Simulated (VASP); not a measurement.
The system is HoO.

```
Ho O
1.0
     3.06403    0.00000    0.00000
    -1.53202    2.65353    0.00000
     0.00000    0.00000    2.99034
Ho O
1 1
Direct
  0.00000 0.00000 0.00000
  0.66667 0.33333 0.50000
```

The cell comes from a database or a generator and needn't be the stable form of this composition.

Base run:

* Program: VASP 6.6.1
* Functional: r2SCAN
* Potentials or basis: VASP PAW PBE potentials, release 64 (Ho, O)
* Cutoff: 520 eV
* k mesh: 7 × 7 × 6
* Occupations: gaussian, width 0.05 eV
* Spin: collinear spin, ferromagnetic start
* Starting moments: [4.0, 0.0] μB
* Fixed moment: 2 μB
* Hubbard terms: Ho f U = 2 eV

Its results: pressure 31.6 GPa; net moment 2.00 μB per cell; site moments Ho +2.21; O -0.02 μB.

**Question.** The run is repeated on the same cell with these changes: fixed moment from 2 μB to none; further incar settings from ALGO = Normal; EDIFF = 1e-07 to ALGO = Normal; EDIFF = 1e-07; NBANDS = 24. What comes out?

**Answer.** Pressure 28.2 GPa; net moment 3.71 μB per cell; site moments Ho +3.76; O -0.03 μB.

Caveats: the magnetic or orbital state may not be the lowest; the pressure on the cell as given is tens of GPa; the PAW data sets were made with another functional, which shifts forces and pressure a little; the moment is held away from its start (some runs); the total moment is fixed, so each spin has its own Fermi level (some runs).

Timing: of two timed runs behind this (r2SCAN+U single point; inputs of 2 atoms), the shorter needed 1.8 min of wall time and the longer 2.1 min, on one MPI rank of Intel Xeon 6975P-C (Granite Rapids). Launch command: `mpirun -np 1 vasp_std > vasp.out`. The hosts were shared, so the times are rough.
